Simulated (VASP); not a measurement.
# CaMgZnSb2 (a cell with a defect) in VASP: notebook

One crystal, CaMgZnSb2 (a cell with a defect), is run at these levels: PBE; tasks: single point, molecular dynamics.

Program: VASP 6.6.1. These are calculated values, not measurements. Logs are shortened: lines on timing, memory, paths and dates and some standing lists are left out, and cuts for length are marked.

### 1 The crystal as given

The cell holds a defect, 5 atoms: a = 4.618 Å, b = 4.608 Å, c = 7.401 Å, α = 89.22°, β = 90.46°, γ = 120.13°.

The cell was built by a generator and needn't be a form met in nature.

### 2 Single point, PBE

File INCAR:

```
SYSTEM = CaMgZnSb2
ALGO = Fast
EDIFF = 1E-6
ENCUT = 520
GGA = PE
ISIF = 2
ISMEAR = 0
LASPH = .TRUE.
LCHARG = .FALSE.
LREAL = .FALSE.
LWAVE = .FALSE.
NBANDS = 25
NELM = 60
PREC = Accurate
SIGMA = 0.1
```

File KPOINTS:

```
k-points
0
G
  4 4 2
  0 0 0
```

File POSCAR:

```
CaMgZnSb2
1.0
    4.6177220000     -0.0025070000     -0.0183340000
   -2.3110320000      3.9866890000      0.0312670000
   -0.0298220000      0.0415110000      7.4004130000
Ca Mg Zn Sb
1 1 1 2
Direct
    0.9877172845      0.0179078213      0.0012838317
    0.3699802463      0.6906337245      0.6285723747
    0.6664558540      0.3354159295      0.3906147335
    0.2977734582      0.6675700047      0.2428879939
    0.6677461310      0.3432716937      0.7807702599
```

Potentials or basis: VASP PAW PBE potentials, release 64 (Ca_sv, Mg, Zn, Sb).

On the command line:

```bash
$ cat potpaw_PBE.64/Ca_sv/POTCAR potpaw_PBE.64/Mg/POTCAR potpaw_PBE.64/Zn/POTCAR potpaw_PBE.64/Sb/POTCAR > POTCAR
$ mpirun -np 1 vasp_std > vasp.out
```

OUTCAR:

```text
SYSTEM = CaMgZnSb2
   EDIFF = 1E-6
   ENCUT = 520
   GGA = PE
   ISIF = 2
   ISMEAR = 0
   LASPH = .TRUE.
   LREAL = .FALSE.
   NELM = 60
   PREC = Accurate

 ion  position               nearest neighbor table
   1  0.988  0.018  0.001-   5 3.04   5 3.16   4 3.16   4 3.17   5 3.17   4 3.29
   2  0.370  0.691  0.629-   5 2.80   5 2.85   4 2.87   5 3.02   3 3.10   3 3.17   3 3.31
   3  0.666  0.335  0.391-   4 2.75   5 2.89   4 2.89   4 3.00   2 3.10   2 3.17   2 3.31
   4  0.298  0.668  0.243-   3 2.75   2 2.87   3 2.89   3 3.00   1 3.16   1 3.17   1 3.29
   5  0.668  0.343  0.781-   2 2.80   2 2.85   3 2.89   2 3.02   1 3.04   1 3.16   1 3.17

  LATTYP: Found a triclinic cell.
 ALAT       =     4.6082030894
 B/A-ratio  =     0.9990378594
 C/A-ratio  =     1.6059599297
 COS(alpha) =     0.0056443611
 COS(beta)  =     0.0136584473
 COS(gamma) =     0.4974410899

  Lattice vectors:

 A1 = (   2.3110320000,  -3.9866890000,  -0.0312670000)
 A2 = (  -2.3066900000,  -3.9841820000,  -0.0129330000)
 A3 = (   0.0298220000,  -0.0415110000,  -7.4004130000)

Analysis of symmetry for initial positions (statically):
=====================================================================
 Subroutine PRICEL returns:
 Original cell was already a primitive cell.

 Routine SETGRP: Setting up the symmetry group for a
 triclinic supercell.

 Subroutine GETGRP returns: Found  1 space group operations
 (whereof  1 operations were pure point group operations)
 out of a pool of  2 trial point group operations.

The static configuration has the point symmetry C_1 .

Analysis of symmetry for dynamics (positions and initial velocities):
=====================================================================
 Subroutine PRICEL returns:
 Original cell was already a primitive cell.

 Routine SETGRP: Setting up the symmetry group for a
 triclinic supercell.

 Subroutine GETGRP returns: Found  1 space group operations
 (whereof  1 operations were pure point group operations)
 out of a pool of  2 trial point group operations.

The dynamic configuration has the point symmetry C_1 .

 Subroutine INISYM returns: Found  1 space group operations
 (whereof  1 operations are pure point group operations),
 and found     1 'primitive' translations

----------------------------------------------------------------------------------------

                                     Primitive cell

  volume of cell :     136.1880

  direct lattice vectors                    reciprocal lattice vectors
     4.617722000 -0.002507000 -0.018334000     0.216625839  0.125573872  0.000168574
    -2.311032000  3.986689000  0.031267000     0.000130641  0.250921481 -0.001406963
    -0.029822000  0.041511000  7.400413000     0.000536123 -0.000749052  0.135133956

  length of vectors
     4.617759077  4.608203089  7.400589509     0.250390855  0.250925459  0.135137095

  position of ions in fractional coordinates (direct lattice)
     0.987717285  0.017907821  0.001283832
     0.369980246  0.690633725  0.628572375
     0.666455854  0.335415930  0.390614734
     0.297773458  0.667570005  0.242887994
     0.667746131  0.343271694  0.780770260

  ion indices of the primitive-cell ions
   primitive index   ion index
                 1           1
                 2           2
                 3           3
                 4           4
                 5           5

----------------------------------------------------------------------------------------

 KPOINTS: k-points

Automatic generation of k-mesh.
 Grid dimensions read from file:
 generate k-points for:    4    4    2

 Generating k-lattice:

  Cartesian coordinates                     Fractional coordinates (reciprocal lattice)
     0.054156460  0.031393468  0.000042144     0.250000000  0.000000000  0.000000000
     0.000032660  0.062730370 -0.000351741    -0.000000000  0.250000000  0.000000000
     0.000268062 -0.000374526  0.067566978     0.000000000 -0.000000000  0.500000000

  Length of vectors
     0.062597714  0.062731365  0.067568548

[... 58 lines left out ...]
  band No.  band energies     occupation
      1     -37.0239      2.00000
      2     -18.0786      2.00000
      3     -18.0586      2.00000
      4     -18.0447      2.00000
      5      -5.5039      2.00000
      6      -4.6597      2.00000
[... 17 lines left out ...]
     24       8.0881      0.00000
     25       8.4154      0.00000

 k-point     5 :       0.2500    0.2500    0.0000
  band No.  band energies     occupation
      1     -37.0233      2.00000
      2     -18.0753      2.00000
      3     -18.0658      2.00000
      4     -18.0546      2.00000
      5      -4.9486      2.00000
      6      -4.6018      2.00000
[... 17 lines left out ...]
     24       8.8282      0.00000
     25       8.9940      0.00000

 k-point     6 :       0.5000    0.2500    0.0000
  band No.  band energies     occupation
      1     -37.0233      2.00000
      2     -18.0753      2.00000
      3     -18.0650      2.00000
      4     -18.0557      2.00000
      5      -4.9649      2.00000
      6      -4.5988      2.00000
[... 17 lines left out ...]
     24       8.8576      0.00000
     25       9.0108      0.00000
[... 281 lines left out ...]
 k-point    17 :      -0.2500    0.2500    0.5000
  band No.  band energies     occupation
      1     -37.0239      2.00000
      2     -18.0786      2.00000
      3     -18.0575      2.00000
      4     -18.0460      2.00000
      5      -5.1981      2.00000
      6      -5.0569      2.00000
[... 17 lines left out ...]
     24       7.7833      0.00000
     25       9.0219      0.00000

 k-point    18 :       0.0000    0.5000    0.5000
  band No.  band energies     occupation
      1     -37.0233      2.00000
      2     -18.0752      2.00000
      3     -18.0731      2.00000
      4     -18.0478      2.00000
      5      -4.8535      2.00000
      6      -4.6527      2.00000
[... 17 lines left out ...]
     24       7.9549      0.00000
     25       9.0509      0.00000

 k-point    19 :       0.2500    0.5000    0.5000
  band No.  band energies     occupation
      1     -37.0232      2.00000
      2     -18.0751      2.00000
      3     -18.0680      2.00000
      4     -18.0533      2.00000
      5      -4.8436      2.00000
      6      -4.6995      2.00000
[... 17 lines left out ...]
     24       7.9317      0.00000
     25       9.1431      0.00000

 k-point    20 :       0.5000    0.5000    0.5000
  band No.  band energies     occupation
      1     -37.0232      2.00000
      2     -18.0762      2.00000
      3     -18.0712      2.00000
      4     -18.0492      2.00000
      5      -4.8673      2.00000
      6      -4.6729      2.00000
[... 17 lines left out ...]
     24       7.9255      0.00000
     25       9.0836      0.00000

------------------------ aborting loop because EDIFF is reached ----------------------------------------

  FORCE on cell =-STRESS in cart. coord.  units (eV):
  Direction    XX          YY          ZZ          XY          YZ          ZX
  --------------------------------------------------------------------------------------
  -------------------------------------------------------------------------------------
  Total        0.0541837      0.2941771      0.1275616     -0.6253775     -0.2272126      0.7423899
  in kB        0.6374418      3.4608320      1.5006917     -7.3572226     -2.6730307      8.7338092
  external PRESSURE =       1.8663218 kB  Pullay stress =       0.0000000 kB

 VOLUME and BASIS-vectors are now :
 -----------------------------------------------------------------------------
  energy-cutoff  :      520.00
  volume of cell :      136.19
      direct lattice vectors                 reciprocal lattice vectors
     4.617722000 -0.002507000 -0.018334000     0.216625839  0.125573872  0.000168574
    -2.311032000  3.986689000  0.031267000     0.000130641  0.250921481 -0.001406963
    -0.029822000  0.041511000  7.400413000     0.000536123 -0.000749052  0.135133956

 POSITION                                       TOTAL-FORCE (eV/Angst)
 -----------------------------------------------------------------------------------
      4.51958      0.06897     -0.00805         0.151875     -0.155674      0.341398
      0.09364      2.77851      4.66651        -0.411852     -0.129552      0.037517
      2.29070      1.35174      2.88898        -0.216710     -0.021629     -0.138740
     -0.17498      2.67073      1.81289         0.338569      0.131479      0.519294
      2.26687      1.39925      5.77651         0.138118      0.175376     -0.759469
 -----------------------------------------------------------------------------------
    total drift:                                0.000761     -0.000042     -0.001899

  FREE ENERGIE OF THE ION-ELECTRON SYSTEM (eV)
  ---------------------------------------------------
  free  energy   TOTEN  =       -15.4441585951 eV

  energy  without entropy=      -15.4440957891  energy(sigma->0) =      -15.44412719
```

Wall time 1.7 min (1 thread of Intel Xeon Platinum 8259CL at 2.50GHz (Skylake/Cascade Lake), shared host); peak memory 0.31 GiB.

Results:

| Item | Value |
| --- | --- |
| Free energy | -15.4442 eV |
| Pressure | 0.2 GPa |
| Largest force | 0.792 eV/Å |
| Band gap on the k mesh | 0.41 eV, direct |

Forces in eV/Å, atoms in the order of the input:
```
Ca   0.152 -0.156  0.341
Mg  -0.412 -0.130  0.038
Zn  -0.217 -0.022 -0.139
Sb   0.339  0.131  0.519
Sb   0.138  0.175 -0.759
```

Caveat: the k mesh is coarse (spacing up to 0.42 Å⁻¹), so the values aren't converged; spin-orbit coupling is left out, which moves the levels of the heavy elements. PBE gaps usually lie below the measured ones, often by a third to a half.

### 3 Single point, PBE

File INCAR:

```
PREC = Accurate ; ENCUT = 520
EDIFF = 1E-6 ; ISMEAR = 0
SIGMA = 0.1 ; LREAL = False
LASPH = True ; NELM = 80
ALGO = Normal ; ISIF = 2
LWAVE = False ; LCHARG = False
GGA = PE ; NBANDS = 25
```

File KPOINTS:

```
Automatic mesh
0
Gamma
  4 4 2
```

File POSCAR:

```
CaMgZnSb2
1.0
    4.6177220000     -0.0025070000     -0.0183340000
   -2.3110320000      3.9866890000      0.0312670000
   -0.0298220000      0.0415110000      7.4004130000
Ca Mg Zn Sb
1 1 1 2
Direct
    0.9989534384      0.0069575343     -0.0007985674
    0.3673982335      0.6936168633      0.6182059786
    0.6609394819      0.3331475113      0.3947497445
    0.2949221632      0.6652473323      0.2436016496
    0.6666212937      0.3431502758      0.7788728217
```

Potentials or basis: VASP PAW PBE potentials, release 64 (Ca_sv, Mg, Zn, Sb).

On the command line:

```bash
$ cat potpaw_PBE.64/Ca_sv/POTCAR potpaw_PBE.64/Mg/POTCAR potpaw_PBE.64/Zn/POTCAR potpaw_PBE.64/Sb/POTCAR > POTCAR
$ mpirun -np 1 vasp_std > vasp.out
```

Run time: 59 s. Hardware: 1 thread of Intel Xeon Platinum 8259CL at 2.50GHz (Skylake/Cascade Lake), shared host; peak memory 0.3 GiB.

It converged, with:

```yaml
Free_energy: -15.4369 eV
Pressure: 0.3 GPa
Largest_force: 0.792 eV/Å
Band_gap_on_the_k_mesh: 0.35 eV, direct
```

Forces on the atoms (eV/Å):
```
Ca  -0.144  0.015  0.268
Mg  -0.309 -0.181  0.412
Zn  -0.159  0.017 -0.239
Sb   0.375  0.034  0.305
Sb   0.238  0.115 -0.746
```

Stress tensor (GPa, compression positive):
```
-0.18 -0.65  0.69
-0.65  0.30 -0.18
 0.69 -0.18  0.81
```

Levels at points of the mesh, in eV from the valence-band top:
```
           k point  band 15  band 16  band 17  band 18  band 19  band 20
(0.00, 0.00, 0.00)    -0.20    -0.03     0.00     0.35     1.69     2.08
(0.50, 0.00, 0.00)    -2.39    -2.00    -1.24     0.53     2.22     2.56
(0.00, 0.50, 0.00)    -2.22    -1.97    -1.20     0.50     2.02     2.38
(0.50, 0.50, 0.00)    -2.12    -1.98    -1.15     0.47     1.98     2.35
(0.00, 0.00, 0.50)    -0.99    -0.67    -0.54     0.64     1.96     2.17
(0.50, 0.00, 0.50)    -1.95    -1.26    -1.21     0.71     1.36     1.45
(0.00, 0.50, 0.50)    -1.96    -1.29    -1.15     0.80     1.33     1.44
(0.50, 0.50, 0.50)    -1.93    -1.38    -1.16     0.79     1.30     1.57
```

Caveat: the k mesh is coarse (spacing up to 0.42 Å⁻¹), so the values aren't converged; spin-orbit coupling is left out, which moves the levels of the heavy elements. PBE gaps usually lie below the measured ones, often by a third to a half.

### 4 Single point, PBE

File INCAR:

```
ALGO = Normal ; EDIFF = 1E-6
ENCUT = 520 ; GGA = PE
ISIF = 2 ; ISMEAR = 0
LASPH = True ; LCHARG = False
LREAL = False ; LWAVE = False
NBANDS = 25 ; NELM = 80
PREC = Accurate ; SIGMA = 0.1
```

File KPOINTS:

```
k-points
0
Gamma
  4 4 2
```

File POSCAR:

```
CaMgZnSb2
1.0
    4.6177220000     -0.0025070000     -0.0183340000
   -2.3110320000      3.9866890000      0.0312670000
   -0.0298220000      0.0415110000      7.4004130000
Ca Mg Zn Sb
1 1 1 2
Direct
    1.0053363025     -0.0049414147     -0.0033422001
    0.3586221514      0.6899893687      0.6113569717
    0.6551812140      0.3286885184      0.3986326153
    0.2898370361      0.6654605168      0.2440919065
    0.6622565690      0.3417742412      0.7767259147
```

On the command line:

```bash
$ cat potpaw_PBE.64/Ca_sv/POTCAR potpaw_PBE.64/Mg/POTCAR potpaw_PBE.64/Zn/POTCAR potpaw_PBE.64/Sb/POTCAR > POTCAR
$ mpirun -np 1 vasp_std > vasp.out
```

Run time: 59 s. Hardware: 1 thread of Intel Xeon Platinum 8259CL at 2.50GHz (Skylake/Cascade Lake), shared host; peak memory 0.3 GiB.

It converged, with:

| Property | Result |
| --- | --- |
| Free energy | -15.3855 eV |
| Pressure | 0.6 GPa |
| Largest force | 0.794 eV/Å |
| Band gap on the k mesh | 0.33 eV, direct |

Forces on the atoms (eV/Å):
```
Ca  -0.409  0.188  0.242
Mg  -0.240 -0.170  0.690
Zn  -0.136  0.059 -0.353
Sb   0.454 -0.094  0.143
Sb   0.331  0.018 -0.722
```

Stress tensor (GPa, compression positive):
```
-0.13 -0.61  0.65
-0.61  0.31 -0.24
 0.65 -0.24  1.61
```

Levels at points of the mesh, in eV from the valence-band top:
| k point | band 14 | band 15 | band 16 | band 17 | band 18 | band 19 | band 20 | band 21 |
| --- | --- | --- | --- | --- | --- | --- | --- | --- |
| (0.00, 0.00, 0.00) | -1.35 | -0.21 | -0.04 | 0.00 | 0.33 | 1.72 | 2.12 | 2.27 |
| (0.50, 0.00, 0.00) | -2.89 | -2.42 | -1.99 | -1.19 | 0.56 | 2.25 | 2.53 | 3.27 |
| (0.00, 0.50, 0.00) | -3.02 | -2.26 | -1.96 | -1.15 | 0.55 | 2.04 | 2.37 | 3.30 |
| (0.50, 0.50, 0.00) | -2.97 | -2.12 | -1.98 | -1.11 | 0.46 | 1.98 | 2.38 | 3.38 |
| (0.00, 0.00, 0.50) | -1.08 | -0.95 | -0.69 | -0.55 | 0.66 | 1.99 | 2.17 | 2.32 |
| (0.50, 0.00, 0.50) | -2.01 | -1.95 | -1.28 | -1.17 | 0.74 | 1.40 | 1.45 | 2.14 |
| (0.00, 0.50, 0.50) | -2.17 | -1.95 | -1.30 | -1.13 | 0.83 | 1.39 | 1.43 | 2.14 |
| (0.50, 0.50, 0.50) | -2.21 | -1.94 | -1.39 | -1.13 | 0.80 | 1.35 | 1.59 | 2.20 |

Caveat: the k mesh is coarse (spacing up to 0.42 Å⁻¹), so the values aren't converged; spin-orbit coupling is left out, which moves the levels of the heavy elements.

### 5 Molecular dynamics, PBE

File INCAR:

```
PREC = Accurate
ENCUT = 520
EDIFF = 1E-5
ISMEAR = 0
SIGMA = 0.1
LREAL = F
LASPH = T
NELM = 60
ALGO = Fast
ISIF = 2
LWAVE = F
LCHARG = F
GGA = PE
NBANDS = 25
IBRION = 0
NSW = 30
POTIM = 1.0
TEBEG = 600.0
TEEND = 600.0
ISYM = 0
NELMIN = 4
RANDOM_SEED = 396447 0 0
MDALGO = 3
LANGEVIN_GAMMA = 10 10 10 10
```

File KPOINTS:

```
Automatic mesh
0
Gamma
  4 4 2
```

File POSCAR:

```
CaMgZnSb2
1.0
    4.6177220000     -0.0025070000     -0.0183340000
   -2.3110320000      3.9866890000      0.0312670000
   -0.0298220000      0.0415110000      7.4004130000
Ca Mg Zn Sb
1 1 1 2
Direct
    0.9737270000      0.0203470000      0.0022960000
    0.3690290000      0.6838940000      0.6408820000
    0.6731180000      0.3394570000      0.3861900000
    0.3000570000      0.6682670000      0.2411290000
    0.6695600000      0.3431730000      0.7820830000
```

On the command line:

```bash
$ cat potpaw_PBE.64/Ca_sv/POTCAR potpaw_PBE.64/Mg/POTCAR potpaw_PBE.64/Zn/POTCAR potpaw_PBE.64/Sb/POTCAR > POTCAR
$ mpirun -np 1 vasp_std > vasp.out
```

It took 11 min on 1 thread of Intel Xeon Platinum 8259CL at 2.50GHz (Skylake/Cascade Lake), shared host; peak memory 0.39 GiB.

The path:
```
step  potential energy change (eV)  largest force (eV/Å)  pressure (GPa)  volume (Å³)  temperature (K)
   1                        0.0000                0.8267            0.27       136.19              710
   2                       -0.0021                0.8185            0.26       136.19              635
   3                       -0.0035                0.8307            0.23       136.19              578
   4                       -0.0045                0.8436            0.22       136.19              606
   5                       -0.0051                0.8580            0.21       136.19              682
   6                       -0.0057                0.8714            0.20       136.19              695
   7                       -0.0064                0.8845            0.22       136.19              665
   8                       -0.0071                0.8990            0.18       136.19              638
   9                       -0.0065                0.9152            0.21       136.19              623
  10                       -0.0049                0.9331            0.18       136.19              656
  11                       -0.0029                0.9513            0.21       136.19              682
  12                       -0.0006                0.9676            0.17       136.19              680
  13                        0.0016                0.9802            0.21       136.19              703
  14                        0.0037                0.9944            0.17       136.19              685
  15                        0.0059                1.0084            0.21       136.19              636
  16                        0.0077                1.0225            0.18       136.19              623
  17                        0.0100                1.0355            0.21       136.19              620
  18                        0.0120                1.0427            0.18       136.19              599
  19                        0.0144                1.0503            0.20       136.19              588
  20                        0.0162                1.0568            0.20       136.19              636
  21                        0.0183                1.0630            0.22       136.19              678
  22                        0.0201                1.0668            0.20       136.19              697
  23                        0.0216                1.0689            0.25       136.19              754
  24                        0.0230                1.0687            0.21       136.19              805
  25                        0.0239                1.0691            0.26       136.19              775
  26                        0.0239                1.0669            0.22       136.19              761
  27                        0.0237                1.0625            0.27       136.19              796
  28                        0.0236                1.0563            0.24       136.19              816
  29                        0.0234                1.0465            0.29       136.19              799
  30                        0.0241                1.0377            0.26       136.19              812
```

Caveat: the k mesh is coarse (spacing up to 0.42 Å⁻¹), so the values aren't converged. The run has no spin-orbit coupling, so splittings on Sb are missing.
